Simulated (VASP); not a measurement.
Output of a VASP run:

### OSZICAR
```
       N       E                     dE             d eps       ncg     rms          rms(c)
DAV:   1     0.945914101885E+02    0.94591E+02   -0.63580E+03  1098   0.122E+03
DAV:   2    -0.364581249189E+01   -0.98237E+02   -0.92783E+02  1615   0.332E+02
DAV:   3    -0.116157508109E+02   -0.79699E+01   -0.78713E+01  1622   0.957E+01
DAV:   4    -0.117223459037E+02   -0.10660E+00   -0.10637E+00  1603   0.937E+00
DAV:   5    -0.117232787637E+02   -0.93286E-03   -0.93237E-03  1539   0.724E-01    0.168E+01
DAV:   6    -0.963197928715E+01    0.20913E+01   -0.14596E+01  1648   0.317E+01    0.172E+01
DAV:   7    -0.952845845747E+01    0.10352E+00   -0.57059E-01  1572   0.726E+00    0.103E+01
DAV:   8    -0.952876069294E+01   -0.30224E-03   -0.93130E-02  1585   0.400E+00    0.508E-01
DAV:   9    -0.952855023572E+01    0.21046E-03   -0.18723E-03  1360   0.427E-01    0.150E-01
DAV:  10    -0.952881810698E+01   -0.26787E-03   -0.57940E-04  1549   0.288E-01    0.872E-02
DAV:  11    -0.952881721162E+01    0.89536E-06   -0.39997E-05  1652   0.703E-02    0.250E-02
DAV:  12    -0.952881932932E+01   -0.21177E-05   -0.34749E-06  1157   0.190E-02    0.110E-03
DAV:  13    -0.952881942942E+01   -0.10010E-06   -0.13920E-07  1300   0.448E-03    0.115E-03
DAV:  14    -0.952881947714E+01   -0.47720E-07   -0.15036E-08   701   0.179E-03
   1 F= -.95288195E+01 E0= -.95288195E+01  d E =0.000000E+00
```

### OUTCAR
```
------------------------ aborting loop because EDIFF is reached ----------------------------------------
  FORCE on cell =-STRESS in cart. coord.  units (eV):
  Direction    XX          YY          ZZ          XY          YZ          ZX
  --------------------------------------------------------------------------------------
  Total       -0.0061186     -0.0061186     -0.0061186     -0.0000000      0.0000000     -0.0000000
  in kB       -0.3221139     -0.3221139     -0.3221139     -0.0000000      0.0000000     -0.0000000
  external PRESSURE =      -0.3221139 kB  Pullay stress =       0.0000000 kB
  volume of cell :       30.43
      direct lattice vectors                 reciprocal lattice vectors
     0.000000000  2.478030543  2.478030543    -0.201773139  0.201773139  0.201773139
     2.478030543  0.000000000  2.478030543     0.201773139 -0.201773139  0.201773139
     2.478030543  2.478030543  0.000000000     0.201773139  0.201773139 -0.201773139
  FREE ENERGIE OF THE ION-ELECTRON SYSTEM (eV)
  ---------------------------------------------------
  free  energy   TOTEN  =        -9.5288194771 eV

  energy  without entropy=       -9.5288194771  energy(sigma->0) =       -9.52881948

 total charge

# of ion       s       p       d       tot
------------------------------------------
    1        0.334   6.918   0.968   8.221
    2        1.549   3.460   0.000   5.009
--------------------------------------------------
tot          1.883  10.378   0.968  13.230
```
(Selected blocks of OUTCAR.)

**POSCAR**
```
EuO
1
    0.0000000000     2.4780305430     2.4780305430
    2.4780305430     0.0000000000     2.4780305430
    2.4780305430     2.4780305430     0.0000000000
Eu O
1 1
Direct
  0.0000000000   0.0000000000   0.0000000000
  0.5000000000   0.5000000000   0.5000000000
```

Q: Reconstruct the remaining input files.

A: One answer among several that fit: the input of the run itself, optB88-vdW, plane waves, VASP's PBE PAW potentials (set 64).

File KPOINTS:
```
kpoints
0
Gamma
  10 10 10
```

INCAR:
```
# general
SYSTEM   = EuO
PREC     = Accurate
ENCUT    = 520   # plane-wave cut-off (eV)
LREAL    = .False.   # projection in real space or not
LASPH    = .True.   # aspherical one-centre terms

# electronic loop
EDIFF    = 1E-7
NELM     = 100
ALGO     = Normal
LMAXMIX  = 6   # l cut-off of mixed one-centre charges

# smearing
ISMEAR   = -5   # tetrahedra, Bloechl

# functional
GGA      = BO
LUSE_VDW = .True.
AGGAC    = 0.0
PARAM1   = 0.1833333333
PARAM2   = 0.22

# ions
ISIF     = 2   # forces and stress, cell fixed

# output
LWAVE    = .False.
LCHARG   = .True.
LORBIT   = 11   # lm-projected
NEDOS    = 601   # DOS grid
```

POTCAR, in this order: Eu_2 O (PBE.64 set). Program: vasp_std.

The 4f electrons are frozen in the core of the lanthanide potential, so 4f levels, which can set the real gap, and their magnetism are missing.

The compound is EuO in the rock salt structure. It was relaxed first, which changed the volume by -10 %.
